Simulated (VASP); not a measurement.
Method: PBE GGA with D4 dispersion, VASP's PBE PAW potentials (set 64) (plane waves; VASP 6.6.1).

The input files of a VASP run:

INCAR:
```
# general
SYSTEM =TiN
PREC   =Accurate
ENCUT  =520   # plane-wave cut-off (eV)
LREAL  =.False.
LASPH  =.True.   # aspherical one-centre terms

# electronic loop
EDIFF  =1E-7
NELM   =100   # most electronic steps
ALGO   =Normal
LMAXMIX=4

# smearing
ISMEAR =1   # Methfessel-Paxton
SIGMA  =0.1   # width (eV)

# functional
GGA    =PE   # PBE
IVDW   =13

# ions
ISIF   =2   # forces and stress, cell fixed

# output
LWAVE  =.False.
LCHARG =.False.
```

**KPOINTS**
```
Automatic mesh
0
Gamma
  15 15 15
```

### POSCAR
```
TiN
1
    0.0000000000     2.1485174583     2.1485174583
    2.1485174583     0.0000000000     2.1485174583
    2.1485174583     2.1485174583     0.0000000000
Ti N
1 1
Direct
  0.0000000000   0.0000000000   0.0000000000
  0.5000000000   0.5000000000   0.5000000000
```

POTCAR, in this order: Ti_sv N (PBE.64 set). Program: vasp_std.

Question: What does the run give for the energy per atom (σ→0), dispersion energy, pressure, band gap (on the k-mesh)?

Answer: 
energy per atom (σ→0): -10.114 eV/atom
dispersion energy: -0.608 eV
band gap (on the k-mesh): none (metal, semimetal or under 0.01 eV)
pressure: -14.79 GPa

File OSZICAR:
```
...
DAV:   9    -0.196259047325E+02    0.93291E-01   -0.24967E-01  3196   0.743E+00    0.111E+00
DAV:  10    -0.196208952628E+02    0.50095E-02   -0.81568E-02  3208   0.415E+00    0.522E-01
DAV:  11    -0.196194329492E+02    0.14623E-02   -0.76145E-03  3364   0.118E+00    0.138E-01
DAV:  12    -0.196193354239E+02    0.97525E-04   -0.10936E-03  4048   0.507E-01    0.406E-02
DAV:  13    -0.196193254768E+02    0.99471E-05   -0.15681E-04  3792   0.179E-01    0.160E-02
DAV:  14    -0.196193244254E+02    0.10514E-05   -0.97596E-06  3292   0.403E-02    0.244E-03
DAV:  15    -0.196193243563E+02    0.69154E-07   -0.86035E-07  3732   0.105E-02
   1 F= -.20227038E+02 E0= -.20227167E+02  d E =0.388192E-03
```

The compound is TiN in the rock salt structure. This cell is one point of a volume scan, at 1.06 of the reference volume. The electron count is odd and the run is not spin-polarised, which forces a metal.
